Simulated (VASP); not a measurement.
These are PBEsol GGA, VASP's PBE PAW potentials (set 64) (plane waves; VASP) values and carry that method's errors.

The input files of a VASP run:

### INCAR
```
SYSTEM  =  Cu
PREC  =  Accurate; ENCUT  =  300; LREAL  =  Auto
LASPH  =  .True.
EDIFF  =  1E-6; NELM  =  100; ALGO  =  Normal
LMAXMIX  =  4
ISMEAR  =  1; SIGMA  =  0.05
GGA  =  PS
ISIF  =  2
LWAVE  =  .False.; LCHARG  =  .False.
```

**KPOINTS**
```
Automatic mesh
0
Gamma
5 3 1
0 0 0
```

File POSCAR:
```
Cu
1
    3.6074800000     0.0000000000     0.0000000000
    0.0000000000     5.1017480000     0.0000000000
    0.0000000000     0.0000000000    16.8536830000
Cu
16
Direct
  0.0000000000   0.6250000000   0.3123820000
  0.5000000000   0.3750000000   0.2373370000
  0.0000000000   0.1250000000   0.3123820000
  0.5000000000   0.8750000000   0.2373370000
  0.0000000000   0.1250000000   0.4624740000
  0.5000000000   0.8750000000   0.3874280000
  0.0000000000   0.6250000000   0.4624740000
  0.5000000000   0.3750000000   0.3874280000
  0.0000000000   0.6250000000   0.6125660000
  0.5000000000   0.3750000000   0.5375200000
  0.0000000000   0.1250000000   0.6125660000
  0.5000000000   0.8750000000   0.5375200000
  0.0000000000   0.1250000000   0.7626630000
  0.5000000000   0.8750000000   0.6876180000
  0.0000000000   0.6250000000   0.7626630000
  0.5000000000   0.3750000000   0.6876180000
```

POTCAR, in this order: Cu (PBE.64 set). Program: vasp_std.

Output

File OUTCAR:
```
 ion  position               nearest neighbor table
   1  0.000  0.625  0.312-   7 2.53   4 2.55   2 2.55   2 2.55   4 2.55   6 2.55   8 2.55   6 2.55
                             8 2.55   3 2.55   3 2.55
   2  0.500  0.375  0.237-   8 2.53   3 2.55   1 2.55   1 2.55   3 2.55   4 2.55   4 2.55
   3  0.000  0.125  0.312-   5 2.53   4 2.55   2 2.55   2 2.55   4 2.55   6 2.55   8 2.55   6 2.55
                             8 2.55   1 2.55   1 2.55
   4  0.500  0.875  0.237-   6 2.53   3 2.55   1 2.55   1 2.55   3 2.55   2 2.55   2 2.55
   5  0.000  0.125  0.462-   3 2.53  11 2.53   8 2.55  10 2.55   6 2.55  12 2.55   6 2.55   8 2.55
                            10 2.55  12 2.55   7 2.55   7 2.55
   6  0.500  0.875  0.387-   4 2.53  12 2.53   1 2.55   5 2.55   7 2.55   3 2.55   1 2.55   3 2.55
                             5 2.55   7 2.55   8 2.55   8 2.55
   7  0.000  0.625  0.462-   1 2.53   9 2.53   8 2.55   6 2.55  10 2.55  12 2.55   6 2.55   8 2.55
                            10 2.55  12 2.55   5 2.55   5 2.55
   8  0.500  0.375  0.387-   2 2.53  10 2.53   3 2.55   5 2.55   7 2.55   1 2.55   1 2.55   3 2.55
                             5 2.55   7 2.55   6 2.55   6 2.55
   9  0.000  0.625  0.613-   7 2.53  15 2.53  12 2.55  10 2.55  10 2.55  12 2.55  14 2.55  16 2.55
                            14 2.55  16 2.55  11 2.55  11 2.55
  10  0.500  0.375  0.538-   8 2.53  16 2.53   5 2.55   9 2.55  11 2.55   7 2.55   5 2.55   7 2.55
                             9 2.55  11 2.55  12 2.55  12 2.55
  11  0.000  0.125  0.613-   5 2.53  13 2.53  12 2.55  10 2.55  10 2.55  12 2.55  14 2.55  16 2.55
                            14 2.55  16 2.55   9 2.55   9 2.55
  12  0.500  0.875  0.538-   6 2.53  14 2.53   7 2.55   9 2.55  11 2.55   5 2.55   5 2.55   7 2.55
                             9 2.55  11 2.55  10 2.55  10 2.55
  13  0.000  0.125  0.763-  11 2.53  14 2.55  16 2.55  14 2.55  16 2.55  15 2.55  15 2.55
  14  0.500  0.875  0.688-  12 2.53  13 2.55  15 2.55  13 2.55  15 2.55   9 2.55  11 2.55  11 2.55
                             9 2.55  16 2.55  16 2.55
  15  0.000  0.625  0.763-   9 2.53  14 2.55  16 2.55  14 2.55  16 2.55  13 2.55  13 2.55
  16  0.500  0.375  0.688-  10 2.53  13 2.55  15 2.55  13 2.55  15 2.55   9 2.55  11 2.55   9 2.55
                            11 2.55  14 2.55  14 2.55
  LATTYP: Found a simple orthorhombic cell.
 ALAT       =     3.6074800000
 B/A-ratio  =     1.4142138002
 C/A-ratio  =     4.6718715003
 Subroutine PRICEL returns following result:
  LATTYP: Found a simple orthorhombic cell.
 ALAT       =     2.5508740000
 B/A-ratio  =     1.4142133245
 C/A-ratio  =     6.6070229263
 Subroutine GETGRP returns: Found  8 space group operations
The static configuration has the point symmetry C_1h.
...
```

File OSZICAR:
```
       N       E                     dE             d eps       ncg     rms          rms(c)
DAV:   1     0.147328903607E+04    0.14733E+04   -0.54246E+04  1260   0.172E+03
DAV:   2     0.124451262815E+03   -0.13488E+04   -0.13115E+04  1260   0.420E+02
DAV:   3    -0.712793358024E+02   -0.19573E+03   -0.17675E+03  1285   0.204E+02
DAV:   4    -0.798063356600E+02   -0.85270E+01   -0.83700E+01  1376   0.592E+01
DAV:   5    -0.800136192943E+02   -0.20728E+00   -0.20686E+00  1472   0.816E+00    0.318E+01
DAV:   6    -0.706977871730E+02    0.93158E+01   -0.18285E+02  1368   0.132E+02    0.168E+01
DAV:   7    -0.640806275006E+02    0.66172E+01   -0.32694E+01  1464   0.708E+01    0.437E+00
DAV:   8    -0.641900910608E+02   -0.10946E+00   -0.59100E+00  1448   0.447E+01    0.226E+00
DAV:   9    -0.641779971313E+02    0.12094E-01   -0.14186E+00  1608   0.162E+01    0.227E+00
DAV:  10    -0.641320946568E+02    0.45902E-01   -0.22149E-01  1472   0.113E+01    0.163E+00
DAV:  11    -0.640871052914E+02    0.44989E-01   -0.20845E-01  1496   0.686E+00    0.320E-01
DAV:  12    -0.640875437983E+02   -0.43851E-03   -0.40538E-02  1520   0.317E+00    0.218E-01
DAV:  13    -0.640867810210E+02    0.76278E-03   -0.12607E-02  1408   0.187E+00    0.154E-01
DAV:  14    -0.640872156524E+02   -0.43463E-03   -0.45395E-03  1456   0.749E-01    0.141E-01
DAV:  15    -0.640871201602E+02    0.95492E-04   -0.16635E-03  1376   0.447E-01    0.511E-02
DAV:  16    -0.640878316090E+02   -0.71145E-03   -0.92864E-04  1520   0.448E-01    0.543E-02
DAV:  17    -0.640880821764E+02   -0.25057E-03   -0.54357E-04  1286   0.339E-01    0.306E-02
DAV:  18    -0.640880945788E+02   -0.12402E-04   -0.12028E-04  1400   0.131E-01    0.720E-03
DAV:  19    -0.640881066650E+02   -0.12086E-04   -0.40635E-05  1352   0.580E-02    0.192E-02
DAV:  20    -0.640881018666E+02    0.47984E-05   -0.42215E-05  1368   0.662E-02    0.450E-03
DAV:  21    -0.640881027132E+02   -0.84660E-06   -0.30697E-06  1072   0.221E-02
   1 F= -.64088103E+02 E0= -.64086170E+02  d E =-.579687E-02
```

File OUTCAR:
```
------------------------ aborting loop because EDIFF is reached ----------------------------------------
  FORCE on cell =-STRESS in cart. coord.  units (eV):
  Direction    XX          YY          ZZ          XY          YZ          ZX
  --------------------------------------------------------------------------------------
  Total      -13.8266781    -12.1703985     -9.5229345     -0.0000000      0.0000000      0.0000000
  in kB      -71.4184925    -62.8633650    -49.1885051     -0.0000000      0.0000000      0.0000000
  external PRESSURE =     -61.1567875 kB  Pullay stress =       0.0000000 kB
  volume of cell :      310.18
      direct lattice vectors                 reciprocal lattice vectors
     3.607480000  0.000000000  0.000000000     0.277201814  0.000000000  0.000000000
     0.000000000  5.101748000  0.000000000     0.000000000  0.196011249  0.000000000
     0.000000000  0.000000000 16.853683000     0.000000000  0.000000000  0.059334212
 POSITION                                       TOTAL-FORCE (eV/Angst)
 -----------------------------------------------------------------------------------
      0.00000      3.18859      5.26479         0.000000     -0.000000     -0.355465
      1.80374      1.91316      4.00000        -0.000000     -0.000000      0.573203
      0.00000      0.63772      5.26479         0.000000     -0.000000     -0.355465
      1.80374      4.46403      4.00000        -0.000000     -0.000000      0.573203
      0.00000      0.63772      7.79439         0.000000     -0.000000     -0.019885
      1.80374      4.46403      6.52959        -0.000000      0.000000      0.043081
      0.00000      3.18859      7.79439         0.000000      0.000000     -0.019885
      1.80374      1.91316      6.52959        -0.000000      0.000000      0.043081
      0.00000      3.18859     10.32399        -0.000000      0.000000     -0.043081
      1.80374      1.91316      9.05919         0.000000      0.000000      0.019885
      0.00000      0.63772     10.32399        -0.000000     -0.000000     -0.043081
      1.80374      4.46403      9.05919         0.000000      0.000000      0.019885
      0.00000      0.63772     12.85368        -0.000000     -0.000000     -0.573203
      1.80374      4.46403     11.58890        -0.000000     -0.000000      0.355465
      0.00000      3.18859     12.85368        -0.000000      0.000000     -0.573203
      1.80374      1.91316     11.58890        -0.000000     -0.000000      0.355465
 -----------------------------------------------------------------------------------
    total drift:                               -0.000000      0.000000      0.148853
  FREE ENERGIE OF THE ION-ELECTRON SYSTEM (eV)
  ---------------------------------------------------
  free  energy   TOTEN  =       -64.0881027132 eV

  energy  without entropy=      -64.0823058413  energy(sigma->0) =      -64.08617042
```
(Selected blocks of OUTCAR.)

At this cut-off the stress carries a Pulay error, which pulls relaxed volumes low. The cell holds a vacuum layer, so values per volume refer to the whole cell.

The cell is an unrelaxed slab of slightly strained fcc copper, with vacuum between its periodic images: nearest neighbours are 2.55 Å apart in the plane but 2.53 Å along the surface normal, where unstrained fcc would have them equal. The stress and forces include this strain.
